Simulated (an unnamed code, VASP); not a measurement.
## SnTeS in two plane-wave programs

Aim: how closely do two programs agree when they are given the same cell, functional and k mesh? The cell is taken from a series of runs on this material, whose earlier steps may have relaxed, scaled, displaced or heated it; both programs get it as it stands.

Main program and level: unnamed code; plane waves, with VASP 6.6.1 beside it; PBE.

### 1. The starting structure

The cell holds 3 atoms: 1 Sn, 1 S and 1 Te. Cell: a = 3.778 Å, b = 3.778 Å, c = 30.000 Å, α = 90.0°, β = 90.0°, γ = 120.0°. Vacuum lies along c.

### 2. VASP: zone-centre phonons, PBE

Second derivatives magnify differences that forces hide, and they need a tight electronic threshold.

Lines of VASP's logs that name or quote its potential files are left out.

Input file INCAR:

```
SYSTEM = SnTeS
PREC = Accurate
ENCUT = 500
EDIFF = 1E-08
NELM = 120
ISMEAR = 1
SIGMA = 0.2
LREAL = .FALSE.
ALGO = Normal
GGA = PE
NBANDS = 19
LORBIT = 11
LWAVE = .FALSE.
LCHARG = .FALSE.
ISIF = 2
IBRION = 8
LASPH = .TRUE.
GGA_COMPAT = .FALSE.
NELMDL = -8
KPAR = 2
```

Input file POSCAR:

```
SnTeS
1.0
    3.7782385046      0.0000000000      0.0000000000
   -1.8891192523      3.2720505265      0.0000000000
    0.0000000000      0.0000000000     30.0000000000
Sn S Te
1 1 1
Direct
    0.0000000000      0.0000000000      0.3380149914
    0.3333333333      0.6666666667      0.3863727451
    0.6666666667      0.3333333333      0.2722789301
```

Input file KPOINTS:

```
Automatic mesh
0
Gamma
12 12 1
0 0 0
```

The projector-augmented-wave data sets are Sn_d, S and Te (PBE family, release 64).

Launch:

```console
$ mpirun -np 2 vasp_std
```

Numbers of over 12 decimals in the logs are rounded to 6 here.

Output:

```text
[banner, memory and clock lines left out]
running    2 mpi-ranks, on    1 nodes
 distrk:  each k-point on    1 cores,    2 groups
 distr:  one band on    1 cores,    1 groups

 POSCAR found type information on POSCAR SnS Te
 POSCAR found :  3 types and       3 ions
 LDA part: xc-table for (Slater+PW92), standard interpolation
 POSCAR, INCAR and KPOINTS ok, starting setup
 FFT: planning ... GRIDC
 FFT: planning ... GRID_SOFT
 FFT: planning ... GRID
 WAVECAR not read
 entering main loop
       N       E                     dE             d eps       ncg     rms          rms(c)
DAV:   1     0.170540393651E+03    0.17054E+03   -0.10251E+04   874   0.998E+02
DAV:   2     0.770252186258E+01   -0.16284E+03   -0.15880E+03   965   0.215E+02
DAV:   3    -0.111525998753E+02   -0.18855E+02   -0.18733E+02   903   0.856E+01
DAV:   4    -0.117835517761E+02   -0.63095E+00   -0.62950E+00  1072   0.182E+01
DAV:   5    -0.117975807403E+02   -0.14029E-01   -0.14028E-01  1081   0.251E+00
DAV:   6    -0.117977338788E+02   -0.15314E-03   -0.15314E-03  1058   0.246E-01
DAV:   7    -0.117977404172E+02   -0.65383E-05   -0.65384E-05  1133   0.445E-02
DAV:   8    -0.117977405210E+02   -0.10387E-06   -0.10389E-06  1037   0.574E-03    0.783E+00
DAV:   9    -0.115064266050E+02    0.29131E+00   -0.12926E+00  1016   0.780E+00    0.507E+00
DAV:  10    -0.115147663595E+02   -0.83398E-02   -0.77844E-01   852   0.463E+00    0.166E+00
DAV:  11    -0.114894938654E+02    0.25272E-01   -0.27730E-01   841   0.238E+00    0.439E-01
DAV:  12    -0.114876654151E+02    0.18285E-02   -0.13030E-02   892   0.888E-01    0.362E-01
DAV:  13    -0.114874833282E+02    0.18209E-03   -0.35703E-03   937   0.291E-01    0.219E-01
DAV:  14    -0.114874323886E+02    0.50940E-04   -0.19942E-03   942   0.236E-01    0.108E-01
[...]
DAV:  28    -0.114876184395E+02   -0.30063E-06   -0.25279E-09   737   0.398E-04    0.138E-03
DAV:  29    -0.114876196735E+02   -0.12339E-05   -0.26017E-08   695   0.748E-04    0.457E-04
DAV:  30    -0.114876199556E+02   -0.28216E-06   -0.36954E-09   823   0.360E-04    0.235E-04
DAV:  31    -0.114876201320E+02   -0.17640E-06   -0.15575E-09   691   0.197E-04    0.103E-04
DAV:  32    -0.114876202459E+02   -0.11390E-06   -0.45411E-10   784   0.121E-04    0.938E-05
DAV:  33    -0.114876202862E+02   -0.40327E-07    0.14533E-10   718   0.599E-05    0.926E-05
DAV:  34    -0.114876203112E+02   -0.24975E-07    0.14766E-10   730   0.644E-05    0.761E-05
DAV:  35    -0.114876203182E+02   -0.69776E-08    0.30801E-10   673   0.328E-05
   1 F= -.11487620E+02 E0= -.11488187E+02  d E =0.169867E-02
 Linear response reoptimize wavefunctions to high precision
DAV:   1    -0.114876203212E+02   -0.29863E-08    0.33989E-10   707   0.293E-05
DAV:   2    -0.114876203212E+02   -0.21828E-10    0.35416E-10   625   0.101E-05
 Linear response DOF=           6
 Linear response progress:
  Degree of freedom:   1/  6
       N       E                     dE             d eps       ncg     rms          rms(c)
RMM:   1    -0.208084493893E+00   -0.20808E+00    0.73202E-01  3317   0.133E+01
RMM:   2    -0.213585426483E+00   -0.55009E-02   -0.14844E-02  5113   0.940E-01    0.853E-02
RMM:   3    -0.213519578039E+00    0.65848E-04   -0.12969E-03  5582   0.247E-01    0.465E-02
RMM:   4    -0.213264118257E+00    0.25546E-03   -0.11659E-04  5651   0.795E-02    0.194E-02
RMM:   5    -0.213161717144E+00    0.10240E-03   -0.20318E-05  5665   0.318E-02    0.509E-03
RMM:   6    -0.213166736693E+00   -0.50195E-05   -0.47112E-06  6340   0.120E-02    0.232E-03
RMM:   7    -0.213173619348E+00   -0.68827E-05   -0.60780E-07  6285   0.472E-03    0.632E-04
RMM:   8    -0.213176072554E+00   -0.24532E-05   -0.18951E-07  6316   0.199E-03    0.104E-04
RMM:   9    -0.213176599306E+00   -0.52675E-06   -0.64184E-08  6424   0.875E-04    0.354E-05
RMM:  10    -0.213176523817E+00    0.75489E-07   -0.33123E-08  6352   0.413E-04    0.118E-05
RMM:  11    -0.213176512086E+00    0.11731E-07   -0.39376E-09  6568   0.205E-04    0.106E-05
RMM:  12    -0.213176494161E+00    0.17925E-07    0.52005E-09  6252   0.105E-04    0.381E-06
RMM:  13    -0.213176446579E+00    0.47582E-07    0.38277E-09  6535   0.569E-05    0.144E-06
RMM:  14    -0.213176426076E+00    0.20503E-07    0.10147E-09  6183   0.315E-05    0.223E-06
RMM:  15    -0.213176413812E+00    0.12264E-07    0.22295E-09  5852   0.189E-05    0.450E-07
RMM:  16    -0.213176415983E+00   -0.21712E-08   -0.82306E-10  4925   0.115E-05    0.121E-06
 first order change of Fermi-energy  -0.21138E-04
 force on displaced ion       1 direction 1 :  -3.822   0.000  -0.000
 Linear response progress:
  Degree of freedom:   2/  6
       N       E                     dE             d eps       ncg     rms          rms(c)
RMM:   1    -0.237248611132E+00   -0.23725E+00    0.68676E-01   859   0.131E+01
RMM:   2    -0.242358007539E+00   -0.51094E-02   -0.16691E-02  1332   0.918E-01    0.149E-01
RMM:   3    -0.241464661291E+00    0.89335E-03   -0.15541E-03  1476   0.265E-01    0.932E-02
RMM:   4    -0.241170889770E+00    0.29377E-03   -0.27844E-04  1408   0.109E-01    0.578E-02
RMM:   5    -0.240755133943E+00    0.41576E-03   -0.76370E-05  1453   0.587E-02    0.173E-02
RMM:   6    -0.240776622623E+00   -0.21489E-04   -0.97100E-06  1565   0.208E-02    0.841E-03
RMM:   7    -0.240831296326E+00   -0.54674E-04   -0.25929E-06  1471   0.103E-02    0.223E-03
[...]
RMM:   1    -0.102562994101E+00   -0.10256E+00    0.37520E-02  6566   0.183E+00
RMM:   2    -0.101417270744E+00    0.11457E-02   -0.38159E-03  5088   0.373E-01    0.118E-01
RMM:   3    -0.101743629065E+00   -0.32636E-03   -0.30513E-04  5384   0.111E-01    0.541E-02
RMM:   4    -0.102069494904E+00   -0.32587E-03   -0.69875E-05  5512   0.488E-02    0.134E-02
RMM:   5    -0.102139587921E+00   -0.70093E-04   -0.56146E-06  5718   0.154E-02    0.600E-03
RMM:   6    -0.102124912445E+00    0.14675E-04   -0.94946E-07  5854   0.518E-03    0.277E-03
RMM:   7    -0.102134621152E+00   -0.97087E-05   -0.43744E-07  5664   0.195E-03    0.114E-04
RMM:   8    -0.102134016826E+00    0.60433E-06   -0.20110E-07  6300   0.573E-04    0.756E-05
RMM:   9    -0.102133543584E+00    0.47324E-06    0.50960E-07  6096   0.185E-04    0.422E-05
RMM:  10    -0.102133518533E+00    0.25052E-07   -0.41951E-07  5709   0.899E-05    0.270E-05
RMM:  11    -0.102133729262E+00   -0.21073E-06   -0.82428E-09  6175   0.369E-05    0.148E-05
RMM:  12    -0.102133728993E+00    0.26821E-09    0.14278E-07  6021   0.161E-05    0.403E-06
RMM:  13    -0.102133727993E+00    0.10007E-08   -0.99353E-09  6128   0.643E-06    0.572E-07
 first order change of Fermi-energy   0.92897E-04
 force on displaced ion       2 direction 1 :  -3.003  -0.000  -0.000
 Linear response progress:
  Degree of freedom:   4/  6
       N       E                     dE             d eps       ncg     rms          rms(c)
RMM:   1    -0.139058556305E+00   -0.13906E+00    0.38520E-02  1663   0.190E+00
RMM:   2    -0.137232925040E+00    0.18256E-02   -0.38864E-03  1378   0.338E-01    0.145E-01
RMM:   3    -0.137032166696E+00    0.20076E-03   -0.38872E-04  1410   0.116E-01    0.738E-02
RMM:   4    -0.137032007063E+00    0.15963E-06   -0.13485E-04  1312   0.612E-02    0.461E-02
RMM:   5    -0.137027921388E+00    0.40857E-05   -0.34695E-05  1426   0.339E-02    0.163E-02
RMM:   6    -0.137012730977E+00    0.15190E-04   -0.38755E-06  1473   0.121E-02    0.525E-03
RMM:   7    -0.137005487595E+00    0.72434E-05   -0.11778E-06  1353   0.544E-03    0.142E-03
RMM:   8    -0.137007706399E+00   -0.22188E-05   -0.16255E-07  1490   0.193E-03    0.824E-04
RMM:   9    -0.137010020476E+00   -0.23141E-05    0.19571E-07  1423   0.802E-04    0.277E-04
RMM:  10    -0.137010062718E+00   -0.42242E-07    0.70558E-07  1390   0.431E-04    0.127E-04
RMM:  11    -0.137010106648E+00   -0.43930E-07   -0.36361E-07  1473   0.217E-04    0.596E-05
RMM:  12    -0.137011037896E+00   -0.93125E-06   -0.24834E-07  1476   0.389E-04    0.605E-05
RMM:  13    -0.137011258643E+00   -0.22075E-06    0.38949E-07  1463   0.108E-04    0.253E-05
RMM:  14    -0.137011576780E+00   -0.31814E-06   -0.12900E-07  1440   0.114E-04    0.114E-05
RMM:  15    -0.137011604248E+00   -0.27468E-07    0.15621E-08  1455   0.522E-05    0.118E-05
RMM:  16    -0.137011658761E+00   -0.54513E-07   -0.85119E-08  1509   0.339E-05    0.481E-06
RMM:  17    -0.137011670603E+00   -0.11842E-07    0.24872E-08  1509   0.211E-05    0.295E-06
RMM:  18    -0.137011657702E+00    0.12901E-07    0.51848E-08  1436   0.133E-05    0.212E-06
RMM:  19    -0.137011661049E+00   -0.33472E-08   -0.21076E-08  1455   0.913E-06    0.110E-06
 first order change of Fermi-energy  -0.74368E+00
 force on displaced ion       2 direction 3 :   0.000  -0.000  -8.636
 Linear response progress:
  Degree of freedom:   5/  6
       N       E                     dE             d eps       ncg     rms          rms(c)
RMM:   1    -0.411874323772E-01   -0.41187E-01    0.20667E-02  6356   0.850E-01
RMM:   2    -0.409498972771E-01    0.23754E-03   -0.16552E-03  4960   0.222E-01    0.496E-02
RMM:   3    -0.410498008625E-01   -0.99904E-04   -0.11572E-04  5549   0.654E-02    0.330E-02
RMM:   4    -0.411394413142E-01   -0.89640E-04   -0.15587E-05  5606   0.260E-02    0.931E-03
RMM:   5    -0.411711010173E-01   -0.31660E-04   -0.13321E-06  5860   0.824E-03    0.241E-03
RMM:   6    -0.411709295010E-01    0.17152E-06   -0.18818E-07  5621   0.292E-03    0.350E-04
RMM:   7    -0.411707088170E-01    0.22068E-06   -0.14891E-08  6141   0.785E-04    0.212E-04
RMM:   8    -0.411711100716E-01   -0.40125E-06    0.12445E-07  5749   0.314E-04    0.374E-05
RMM:   9    -0.411711684702E-01   -0.58399E-07    0.17907E-07  6299   0.104E-04    0.238E-05
RMM:  10    -0.411711535470E-01    0.14923E-07    0.50031E-08  6055   0.293E-05    0.157E-05
RMM:  11    -0.411711405629E-01    0.12984E-07    0.43453E-09  5843   0.156E-05    0.218E-06
RMM:  12    -0.411711541627E-01   -0.13600E-07   -0.15007E-08  6204   0.617E-06    0.898E-07
RMM:  13    -0.411711585172E-01   -0.43545E-08    0.50976E-09  4866   0.301E-06    0.270E-07
 first order change of Fermi-energy  -0.26830E-04
 force on displaced ion       3 direction 1 :  -1.635  -0.000   0.000
 Linear response progress:
  Degree of freedom:   6/  6
       N       E                     dE             d eps       ncg     rms          rms(c)
RMM:   1    -0.795623447526E-01   -0.79562E-01    0.42789E-02  1630   0.103E+00
RMM:   2    -0.790414666238E-01    0.52088E-03   -0.19530E-03  1365   0.223E-01    0.938E-02
RMM:   3    -0.789738643434E-01    0.67602E-04   -0.16847E-04  1343   0.732E-02    0.637E-02
RMM:   4    -0.790999183503E-01   -0.12605E-03   -0.56185E-05  1321   0.415E-02    0.298E-02
RMM:   5    -0.790710882946E-01    0.28830E-04   -0.10445E-05  1410   0.187E-02    0.121E-02
RMM:   6    -0.790671296591E-01    0.39586E-05   -0.10441E-06  1337   0.703E-03    0.761E-03
RMM:   7    -0.790608584692E-01    0.62712E-05   -0.37712E-07  1428   0.395E-03    0.138E-03
RMM:   8    -0.790640040390E-01   -0.31456E-05   -0.33097E-08  1403   0.144E-03    0.623E-04
RMM:   9    -0.790657313254E-01   -0.17273E-05    0.21285E-09  1365   0.696E-04    0.102E-04
RMM:  10    -0.790658290078E-01   -0.97682E-07    0.49961E-08  1512   0.278E-04    0.640E-05
RMM:  11    -0.790662782430E-01   -0.44924E-06   -0.10623E-07  1374   0.246E-04    0.576E-05
RMM:  12    -0.790666587270E-01   -0.38048E-06   -0.35285E-07  1470   0.166E-04    0.321E-05
RMM:  13    -0.790670273567E-01   -0.36863E-06    0.36402E-08  1418   0.147E-04    0.137E-05
RMM:  14    -0.790670545884E-01   -0.27232E-07   -0.96059E-08  1485   0.503E-05    0.113E-05
RMM:  15    -0.790670892825E-01   -0.34694E-07    0.14004E-08  1462   0.419E-05    0.100E-05
RMM:  16    -0.790670852004E-01    0.40821E-08   -0.96393E-09  1446   0.152E-05    0.665E-06
 first order change of Fermi-energy  -0.58005E+00
 force on displaced ion       3 direction 3 :   0.000  -0.000  -4.879
 Linear response finished
```

From OUTCAR (step 2):

```text
ion  position               nearest neighbor table
   1  0.000  0.000  0.338-   2 2.62   2 2.62   2 2.62   3 2.94   3 2.94   3 2.94
   2  0.333  0.667  0.386-   1 2.62   1 2.62   1 2.62
   3  0.667  0.333  0.272-   1 2.94   1 2.94   1 2.94

  LATTYP: Found a hexagonal cell.
 ALAT       =     3.7782385046
 C/A-ratio  =     7.9402081058

 Subroutine GETGRP returns: Found  6 space group operations
 (whereof  6 operations were pure point group operations)

The static configuration has the point symmetry C_3v.

 Found     19 irreducible k-points:

   k-points           NKPTS =     19   k-points in BZ     NKDIM =     19   number of bands    NBANDS=     19

   dimension x,y,z NGX =    28 NGY =   28 NGZ =  224
   dimension x,y,z NGXF=    56 NGYF=   56 NGZF=  448

   ENCUT  =  500.0 eV  36.75 Ry    6.06 a.u.   6.89  6.89 54.70*2*pi/ulx,y,z

   NELECT =      26.0000    total number of electrons

 k-points in reciprocal lattice and weights: Automatic mesh
   0.00000000  0.00000000  0.00000000       0.007
   0.08333333  0.00000000  0.00000000       0.042
   0.16666667  0.00000000  0.00000000       0.042
   0.25000000  0.00000000  0.00000000       0.042
   0.33333333 -0.00000000  0.00000000       0.042
   0.41666667  0.00000000  0.00000000       0.042
   0.50000000  0.00000000  0.00000000       0.021
   0.08333333  0.08333333  0.00000000       0.042
   0.16666667  0.08333333  0.00000000       0.083
[...]
0.33333333  0.25000000  0.00000000       0.083
   0.33333333  0.33333333  0.00000000       0.014

 average (electrostatic) potential at core
       1-110.0525       2 -94.3344       3 -96.8354

  Total        1.5767395      1.5767395     -0.0020877      0.0000000     -0.0000000      0.0000000
  in kB        6.8114550      6.8114550     -0.0090190      0.0000000     -0.0000000      0.0000000
  external PRESSURE =       4.5379637 kB  Pullay stress =       0.0000000 kB

  energy-cutoff  :      500.00
  volume of cell :      370.88
      direct lattice vectors                 reciprocal lattice vectors
     3.778238505  0.000000000  0.000000000     0.264673604  0.152809376  0.000000000
    -1.889119252  3.272050527  0.000000000     0.000000000  0.305618752  0.000000000
     0.000000000  0.000000000 30.000000000     0.000000000  0.000000000  0.033333333

 POSITION                                       TOTAL-FORCE (eV/Angst)
 -----------------------------------------------------------------------------------
      0.00000      0.00000     10.14045         0.000000     -0.000000      0.000718
     -0.00000      2.18137     11.59118         0.000000     -0.000000      0.004721
      1.88912      1.09068      8.16837        -0.000000      0.000000     -0.005439
 -----------------------------------------------------------------------------------
    total drift:                               -0.000000      0.000000     -0.000530

 Eigenvectors and eigenvalues of the dynamical matrix
 ----------------------------------------------------

   1 f  =    9.052334 THz    56.877495 2PiTHz  301.953375 cm-1    37.437430 meV
             X         Y         Z           dx          dy          dz
      0.000000  0.000000 10.140450    -0.000000   -0.000000   -0.467394
     -0.000000  2.181367 11.591182    -0.000000   -0.000000    0.884015
      1.889119  1.090684  8.168368     0.000000    0.000000    0.007790

   2 f  =    5.302168 THz    33.314503 2PiTHz  176.861281 cm-1    21.927994 meV
             X         Y         Z           dx          dy          dz
      0.000000  0.000000 10.140450     0.451670   -0.000005    0.000000
     -0.000000  2.181367 11.591182    -0.892111    0.000011   -0.000000
      1.889119  1.090684  8.168368     0.011547   -0.000000   -0.000000

   3 f  =    5.302168 THz    33.314503 2PiTHz  176.861281 cm-1    21.927994 meV
             X         Y         Z           dx          dy          dz
      0.000000  0.000000 10.140450    -0.000005   -0.451670    0.000000
     -0.000000  2.181367 11.591182     0.000011    0.892111    0.000000
      1.889119  1.090684  8.168368    -0.000000   -0.011547    0.000000

   4 f  =    4.151127 THz    26.082301 2PiTHz  138.466695 cm-1    17.167674 meV
             X         Y         Z           dx          dy          dz
      0.000000  0.000000 10.140450    -0.000000    0.000000    0.595587
     -0.000000  2.181367 11.591182    -0.000000    0.000000    0.321384
      1.889119  1.090684  8.168368     0.000000   -0.000000   -0.736198

   5 f  =    2.403289 THz    15.100312 2PiTHz   80.165103 cm-1     9.939202 meV
             X         Y         Z           dx          dy          dz
      0.000000  0.000000 10.140450    -0.607848   -0.000009   -0.000000
     -0.000000  2.181367 11.591182    -0.298224   -0.000005    0.000000
      1.889119  1.090684  8.168368     0.735923    0.000011    0.000000

   6 f  =    2.403289 THz    15.100312 2PiTHz   80.165103 cm-1     9.939202 meV
             X         Y         Z           dx          dy          dz
      0.000000  0.000000 10.140450     0.000009   -0.607848   -0.000000
     -0.000000  2.181367 11.591182     0.000005   -0.298224   -0.000000
      1.889119  1.090684  8.168368    -0.000011    0.735923   -0.000000

   7 f/i=    0.000223 THz     0.001400 2PiTHz    0.007432 cm-1     0.000921 meV
             X         Y         Z           dx          dy          dz
      0.000000  0.000000 10.140450    -0.171157   -0.630254    0.000000
     -0.000000  2.181367 11.591182    -0.088952   -0.327550    0.000000
      1.889119  1.090684  8.168368    -0.177417   -0.653305    0.000000

   8 f/i=    0.000223 THz     0.001400 2PiTHz    0.007432 cm-1     0.000921 meV
             X         Y         Z           dx          dy          dz
      0.000000  0.000000 10.140450    -0.630254    0.171157   -0.000000
     -0.000000  2.181367 11.591182    -0.327550    0.088952   -0.000000
      1.889119  1.090684  8.168368    -0.653305    0.177417   -0.000000

   9 f/i=    0.001920 THz     0.012063 2PiTHz    0.064041 cm-1     0.007940 meV
             X         Y         Z           dx          dy          dz
      0.000000  0.000000 10.140450    -0.000000    0.000000    0.653314
     -0.000000  2.181367 11.591182    -0.000000    0.000000    0.339455
      1.889119  1.090684  8.168368    -0.000000    0.000000    0.676721

 ELASTIC MODULI CONTR FROM IONIC RELAXATION (kBar)
 Direction    XX          YY          ZZ          XY          YZ          ZX
 --------------------------------------------------------------------------------
 XX         -56.2171    -35.7039    -88.8505      0.0000     14.5286     -0.0000
 YY         -35.7039    -56.2171    -88.8505      0.0000    -14.5286     -0.0000
 ZZ         -88.8505    -88.8505   -181.1790      0.0000      0.0000     -0.0000
 XY           0.0000      0.0000      0.0000    -10.2566      0.0000     27.1536
 YZ          14.5286    -14.5286      0.0000      0.0000    -32.2794     -0.0000
 ZX          -0.0000     -0.0000     -0.0000     27.1536     -0.0000    -89.4451
 --------------------------------------------------------------------------------
```

[end of part 1 of 2]

[Lines on the potential files, build, host, timing and source positions are cut from VASP's logs without a mark.]

[Logs are printed without paths, hosts, clocks, repeated set-up lines and the standing remarks that a program may print on its own settings, such as how far it seeks lower states.]

[Hosts, paths, dates, database ids (printed as entryN), source tags and the programs' standing remarks are cut or masked in the printed files.]

[VASP runs that did not converge can be left out without a line of their own.]
